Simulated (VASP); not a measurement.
A 70-atom supercell of SiC (4h) holds Si vacancy with a neighbouring C vacancy in charge state -1. It is relaxed twice with PBE, with the total moment held at 1 and at 3 μB, and the HSE06 energies are computed at these fixed PBE geometries. These are HSE06 screened hybrid, VASP's PBE PAW potentials (set 64) (plane waves; VASP) values and carry that method's errors. Settings: PREC = Normal, LREAL = Auto, ISYM = 0, NELECT = 281.0, EDIFF = 1E-5, 400 eV cut-off, 1×1×1 Γ-centred mesh, Gaussian smearing of 0.050 eV, potentials Si C.

The cell is charged, with a uniform compensating background. The supercell is sampled at Γ alone, which is coarse: total energies, pressure and levels can be off, energies of defects by several tenths of an eV.

### Question
Which spin state lies lower, and by how much?

### Answer
The state with 1 μB lies lower, by 0.50 eV.

The cell is a supercell with a defect, built from SiC (4h). The cell's shape comes from a PBE relaxation.
